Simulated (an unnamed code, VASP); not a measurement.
# MoS2: VASP beside the unnamed code, part 2 of 2

Aim: how closely do two programs agree when they are given the same cell, functional and k mesh? The cell is generated by rule, not measured, and may not be a known phase. Of the first pair: The structure shown is the start of the unnamed-code relaxation below; VASP solves that cell, so the two are compared at the walk's first step.

VASP 6.6.1 and the unnamed code.

So far: The structure; the unnamed code: relaxation, PBE with D3(BJ); VASP: single point, PBE with D3(BJ), start cell, pair 1.

### 3. VASP: single point, PBE with D3(BJ), start cell, pair 1 (continued)

Level of this step: PBE with D3(BJ), no spin polarisation; plane waves and PAW (S, Mo_sv); invented cell (VASP).

Numbers of over 12 decimals in the logs are rounded to 6 here.

OUTCAR, selected parts (step 3):

```text
ion  position               nearest neighbor table
   1  0.333  0.667  0.000-   7 2.40   7 2.40   7 2.40
   2  0.333  0.667  0.170-   7 2.40   7 2.40   7 2.40
   3  0.000  0.000  0.333-   8 2.40   8 2.40   8 2.40
   4  0.000  0.000  0.503-   8 2.40   8 2.40   8 2.40
   5  0.667  0.333  0.667-   9 2.40   9 2.40   9 2.40
   6  0.667  0.333  0.836-   9 2.40   9 2.40   9 2.40
   7  0.000  0.000  0.085-   2 2.40   1 2.40   2 2.40   2 2.40   1 2.40   1 2.40
   8  0.667  0.333  0.418-   3 2.40   4 2.40   3 2.40   4 2.40   3 2.40   4 2.40
   9  0.333  0.667  0.751-   6 2.40   5 2.40   6 2.40   5 2.40   6 2.40   5 2.40

  LATTYP: Found a hexagonal cell.
 ALAT       =     3.1700000000
 C/A-ratio  =     5.8044164038

 Subroutine GETGRP returns: Found  6 space group operations
 (whereof  6 operations were pure point group operations)

The static configuration has the point symmetry C_3v.

 Found     20 irreducible k-points:

   k-points           NKPTS =     20   k-points in BZ     NKDIM =     20   number of bands    NBANDS=     48

   dimension x,y,z NGX =    24 NGY =   24 NGZ =  120
   dimension x,y,z NGXF=    48 NGYF=   48 NGZF=  240

   ENCUT  =  400.0 eV  29.40 Ry    5.42 a.u.   5.17  5.17 30.01*2*pi/ulx,y,z

   NELECT =      78.0000    total number of electrons

 k-points in reciprocal lattice and weights: Automatic mesh
   0.00000000  0.00000000  0.00000000       0.008
   0.12500000  0.00000000  0.00000000       0.047
   0.25000000  0.00000000  0.00000000       0.047
   0.37500000  0.00000000  0.00000000       0.047
   0.50000000  0.00000000  0.00000000       0.023
   0.12500000  0.12500000  0.00000000       0.047
   0.25000000  0.12500000  0.00000000       0.094
   0.37500000  0.12500000  0.00000000       0.094
   0.25000000  0.25000000  0.00000000       0.047
[...]
0.25000000  0.25000000  0.50000000       0.047
   0.37500000  0.25000000  0.50000000       0.047

 average (electrostatic) potential at core
       1 -84.4192       2 -84.4237       3 -84.4191       4 -84.4236       5 -84.4190
       6 -84.4237       7 -74.6998       8 -74.6998       9 -74.6998

 E-fermi :   8.0840

 k-point     1 :       0.0000    0.0000    0.0000
  band No.  band energies     occupation
    ...
     35       5.3811      2.00000
     36       6.3856      2.00000
     37       6.4112      2.00000
     38       7.4678      2.00000
     39       7.4679      2.00000
     40       9.6044      0.00000
     41       9.6045      0.00000
     42       9.6715      0.00000
     43       9.6715      0.00000
     44       9.6716      0.00000
    ...

 k-point     2 :       0.1250    0.0000    0.0000
  band No.  band energies     occupation
    ...
     35       5.6020      2.00000
     36       6.3912      2.00000
     37       6.5283      2.00000
     38       7.0747      2.00000
     39       7.0904      2.00000
     40       9.3201      0.00000
     41       9.4229      0.00000
     42       9.4500      0.00000
     43       9.5651      0.00000
     44       9.5802      0.00000
    ...

 k-point     3 :       0.2500    0.0000    0.0000
  band No.  band energies     occupation
    ...
     35       5.4211      2.00000
     36       5.9368      2.00000
     37       6.1100      2.00000
     38       6.1644      2.00000
     39       6.2291      2.00000
     40       8.7539      0.00000
     41       9.1463      0.00000
     42       9.2722      0.00000
     43       9.2919      0.00000
     44       9.3066      0.00000
    ...

 Edisp (eV)   -3.82723

  Total      -2.06316    -2.06316    -1.38738     0.00000     0.00000    -0.00000
  in kB     -20.64319   -20.64320   -13.88163     0.00000     0.00000    -0.00000
  external pressure =      -18.39 kB  Pullay stress =        0.00 kB

  energy-cutoff  :      400.00
  volume of cell :      160.13
      direct lattice vectors                 reciprocal lattice vectors
     3.170000000  0.000000000  0.000000000     0.315457413  0.182129391  0.000000000
    -1.585000000  2.745301000  0.000000000     0.000000000  0.364258783  0.000000000
     0.000000000  0.000000000 18.400000000     0.000000000  0.000000000  0.054347826

 POSITION                                       TOTAL-FORCE (eV/Angst)
 -----------------------------------------------------------------------------------
     -0.00000      1.83020      0.00000         0.000000     -0.000000     -0.004324
     -0.00000      1.83020      3.12000         0.000000     -0.000000      0.018726
      0.00000      0.00000      6.13333         0.000000     -0.000000     -0.004324
      0.00000      0.00000      9.25333         0.000000     -0.000000      0.018726
      1.58500      0.91510     12.26667         0.000000     -0.000000     -0.004324
      1.58500      0.91510     15.38667         0.000000      0.000000      0.018726
      0.00000      0.00000      1.56000         0.000000      0.000000     -0.014401
      1.58500      0.91510      7.69333        -0.000000      0.000000     -0.014401
     -0.00000      1.83020     13.82667        -0.000000      0.000000     -0.014401
 -----------------------------------------------------------------------------------
    total drift:                               -0.000001      0.002801      0.000052

  FREE ENERGIE OF THE ION-ELECTRON SYSTEM (eV)
  ---------------------------------------------------
  free  energy   TOTEN  =       -69.2272456527 eV

  energy  without entropy=      -69.2272456527  energy(sigma->0) =      -69.22724565

 total charge
# of ion       s       p       d       tot
------------------------------------------
    1        1.365   2.339   0.000   3.704
    2        1.365   2.339   0.000   3.705
    3        1.365   2.339   0.000   3.704
    4        1.365   2.339   0.000   3.705
    5        1.365   2.339   0.000   3.704
    6        1.365   2.339   0.000   3.705
    7        2.291   6.222   3.949  12.462
    8        2.291   6.222   3.949  12.462
    9        2.291   6.222   3.949  12.462
--------------------------------------------------
tot         15.065  32.699  11.848  59.613

[... 3 further parts left out ...]
```

This run has no spin polarisation, so a moment on Mo, if there is one, isn't seen.

### 4. Comparison

Known differences besides the potentials themselves: fixed occupations in the unnamed code, narrow Gaussian smearing in VASP; the cutoff is 420 eV in the unnamed code and 400 eV in VASP. Total energies have different zeros and are not compared.

The largest component of a force difference here is 10 meV/Å.

### 5. The unnamed code: relaxation, PBE with D3(BJ)

This run makes the geometry at which the two programs are then compared. The cell compared in this pair holds 156.13 Å³, against 160.13 Å³ for the pair before.

The structure compared here is the end of the unnamed-code relaxation.

This is the run of step 2 again, met here at its other cell.

### 6. VASP: single point, PBE with D3(BJ), cell relaxed in part, pair 2

The same cell, functional and mesh now go to VASP, with its own data sets.

File INCAR:

```
SYSTEM = MoS2
PREC = Accurate
ENCUT = 500
EDIFF = 1E-06
NELM = 120
ISMEAR = 0
SIGMA = 0.01
LREAL = .FALSE.
ALGO = Normal
GGA = PE
IVDW = 12
NBANDS = 48
LASPH = .TRUE.
LORBIT = 11
LWAVE = .FALSE.
LCHARG = .FALSE.
ISIF = 2
GGA_COMPAT = .FALSE.
EFERMI = MIDGAP
KPAR = 2
```

File POSCAR:

```
MoS2
1.0
    3.1700000000      0.0000000000      0.0000000000
   -1.5850000000      2.7453005300      0.0000000000
    0.0000000000      0.0000000000     17.9402087986
S Mo
6 3
Direct
    0.3333333333      0.6666666667      0.9979643252
    0.3333333333      0.6666666667      0.1716328512
    0.0000000000      0.0000000000      0.3312976585
    0.0000000000      0.0000000000      0.5049661845
    0.6666666667      0.3333333333      0.6646309919
    0.6666666667      0.3333333333      0.8382995178
    0.0000000000      0.0000000000      0.0847506497
    0.6666666667      0.3333333333      0.4180839831
    0.3333333333      0.6666666667      0.7514173164
```

File KPOINTS:

```
Automatic mesh
0
Gamma
8 8 2
0 0 0
```

The projector-augmented-wave data sets are S and Mo_sv (PBE family, release 64).

Command:

```console
> mpirun -np 2 vasp_std
```

The program printed:

```text
[... set-up lines as in an earlier step ...]
 entering main loop
       N       E                     dE             d eps       ncg     rms          rms(c)
DAV:   1     0.703016067516E+03    0.70302E+03   -0.42959E+04  2080   0.150E+03
DAV:   2    -0.273439488504E+02   -0.73036E+03   -0.70462E+03  2328   0.396E+02
DAV:   3    -0.686369627367E+02   -0.41293E+02   -0.40662E+02  2376   0.842E+01
DAV:   4    -0.696800242266E+02   -0.10431E+01   -0.10378E+01  2408   0.132E+01
[...]
DAV:  14    -0.653211040908E+02   -0.26250E-05   -0.19753E-05  2336   0.214E-02    0.344E-02
DAV:  15    -0.653211051098E+02   -0.10190E-05   -0.27358E-06  2000   0.708E-03    0.128E-02
DAV:  16    -0.653211045707E+02    0.53905E-06   -0.22759E-06  1672   0.754E-03
   1 F= -.69251085E+02 E0= -.69251085E+02  d E =0.000000E+00
```

From OUTCAR (step 6):

```text
 Edisp (eV)   -3.92998

  Total      -1.55259    -1.55259    -0.16233     0.00000    -0.00000     0.00000
  in kB     -15.93277   -15.93277    -1.66587     0.00000    -0.00000     0.00000
  external pressure =      -11.18 kB  Pullay stress =        0.00 kB

 POSITION                                       TOTAL-FORCE (eV/Angst)
 -----------------------------------------------------------------------------------
     -0.00000      1.83020     17.90369        -0.000000      0.000000      0.011108
     -0.00000      1.83020      3.07913        -0.000000      0.000000     -0.014578
      0.00000      0.00000      5.94355        -0.000000      0.000000      0.011108
      0.00000      0.00000      9.05920        -0.000000      0.000000     -0.014578
      1.58500      0.91510     11.92362        -0.000000      0.000000      0.011108
      1.58500      0.91510     15.03927        -0.000000      0.000000     -0.014578
      0.00000      0.00000      1.52044         0.000000     -0.000000      0.003469
      1.58500      0.91510      7.50051         0.000000     -0.000000      0.003469
     -0.00000      1.83020     13.48058         0.000000     -0.000000      0.003469
 -----------------------------------------------------------------------------------
    total drift:                               -0.000000     -0.000000     -0.000050

  FREE ENERGIE OF THE ION-ELECTRON SYSTEM (eV)
  ---------------------------------------------------
  free  energy   TOTEN  =       -69.2510845661 eV

  energy  without entropy=      -69.2510845661  energy(sigma->0) =      -69.25108457

[... 1 part as in an earlier step ...]

[... 2 further parts left out ...]
[key lines of the parts left out:]
E-fermi :   8.4651
```

The run ends at a pressure of -1.12 GPa, with forces up to 0.015 eV/Å.

### 7. Side by side

What differs besides the data sets and the points named for the pairs above, as far as they apply: the cutoff is 420 eV in the unnamed code and 500 eV in VASP; the unnamed code's pressure holds a Pulay correction, VASP's none. Total energies have different zeros and are not compared.

Both answers:

```
              quantity  unnamed  VASP  difference
        pressure (GPa)   -0.99  -1.12       +0.13
gap on the k mesh (eV)   0.844  0.861      -0.017
```

The largest component of a force difference here is 14 meV/Å. A gap on the mesh is an upper bound, since the band edges may lie between its points.

### 8. What came out

```
r.m.s. force difference (single point, PBE with D3(BJ), start cell, pair 1)                   : 4.6 meV/Å
difference in gap on the k mesh (single point, PBE with D3(BJ), cell relaxed in part, pair 2) : -0.017 eV
r.m.s. force difference (single point, PBE with D3(BJ), cell relaxed in part, pair 2)         : 6.4 meV/Å
```

In words: The r.m.s. force difference is 6.4 meV/Å (single point, PBE with D3(BJ), cell relaxed in part, pair 2), within the 12 meV/Å picked in this series as the mark of a large difference. Such differences can come from data sets, numerical settings and the points named under the comparisons, not from the functional's error against experiment.

[Lines on the potential files, build, host, timing and source positions are cut from VASP's logs without a mark.]

[Logs are printed without paths, hosts, clocks, repeated set-up lines and the standing remarks that a program may print on its own settings, such as how far it seeks lower states.]

[Hosts, paths, dates, database ids (printed as entryN), source tags and the programs' standing remarks are cut or masked in the printed files.]

[VASP runs that did not converge can be left out without a line of their own.]
